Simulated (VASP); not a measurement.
**A VASP 6.6.1 single-point calculation on LuSb**

INCAR

```
NSW = 0
LASPH = .TRUE.
IBRION = -1
NELM = 78
LCHARG = .FALSE.
LWAVE = .FALSE.
SIGMA = 0.02
EDIFF = 1E-7
ISMEAR = -1
ENCUT = 520
NBANDS = 14
ISIF = 2
METAGGA = RSCAN
LREAL = .FALSE.
PREC = Accurate
```

KPOINTS

```
KPOINTS created by Atomic Simulation Environment
0
Gamma
6 6 6
0 0 0
```

POSCAR

```
Lu Sb
 1.0000000000000000
    -0.0972983128250001    3.4020389106750000    3.4020389106757150
     3.4020389106750000   -0.0972983128250001    3.4020389106757150
     3.3047405978000000    3.3047405978000000   -0.0000000000485702
 Lu  Sb
   1   1
Cartesian
 -0.0000000000003093 -0.0000000000003093 -0.0420875680212111
  1.6523702989128088  1.6523702989128088  1.7431070233469257
```

The recommended PBE PAW datasets give the neutral cell 14 valence electrons.

Command

```
mpirun -np 1 vasp_std
```

**Question.** Predict the outcome of this run.

**Answer.** It converged. Results: gap between bands v and c on the k mesh 1.59 eV; least direct gap on the k mesh 1.59 eV; pressure -0.2 GPa. Band v is the last that the valence electrons fill when counted band by band, and c is the next.

OSZICAR

```
N       E                     dE             d eps       ncg     rms          rms(c)
DAV:   1    -0.692374674542E+02   -0.69237E+02   -0.61861E+03  1914   0.925E+02
DAV:   2    -0.118667184681E+03   -0.49430E+02   -0.46261E+02  2232   0.335E+02
DAV:   3    -0.120734590945E+03   -0.20674E+01   -0.20576E+01  1938   0.459E+01
DAV:   4    -0.120758415281E+03   -0.23824E-01   -0.23795E-01  1926   0.405E+00
DAV:   5    -0.120759229552E+03   -0.81427E-03   -0.81421E-03  1840   0.723E-01    0.205E+01
DAV:   6    -0.118971356047E+03    0.17879E+01   -0.74600E-01  2196   0.171E+01    0.117E+01
DAV:   7    -0.118991945490E+03   -0.20589E-01   -0.59250E-01  2438   0.805E+00    0.204E+00
DAV:   8    -0.118985700799E+03    0.62447E-02   -0.39282E-02  2328   0.243E+00    0.411E-01
DAV:   9    -0.118986099151E+03   -0.39835E-03   -0.47462E-03  2276   0.744E-01    0.254E-01
DAV:  10    -0.118986144115E+03   -0.44964E-04   -0.43031E-04  2358   0.221E-01    0.105E-01
DAV:  11    -0.118986176559E+03   -0.32445E-04   -0.76903E-05  2078   0.976E-02    0.280E-02
DAV:  12    -0.118986180311E+03   -0.37518E-05   -0.53180E-06  2226   0.287E-02    0.138E-02
DAV:  13    -0.118986179145E+03    0.11663E-05   -0.26460E-06  2284   0.203E-02    0.180E-03
DAV:  14    -0.118986179029E+03    0.11628E-06   -0.12085E-07  1068   0.282E-03    0.583E-04
DAV:  15    -0.118986179004E+03    0.24304E-07   -0.17146E-08   926   0.527E-03
   1 F= -.11898618E+03 E0= -.11898618E+03  d E =-.182812E-10
```

On sound settings PBE gives a gap of 1.33 eV on its mesh and a pressure of 0.6 GPa for the intended cell.

The VASP run behind this (2 atoms in its input) took 2.8 min of wall time on one MPI rank of Intel Xeon Platinum 8488C. The host was shared, so the time is rough.
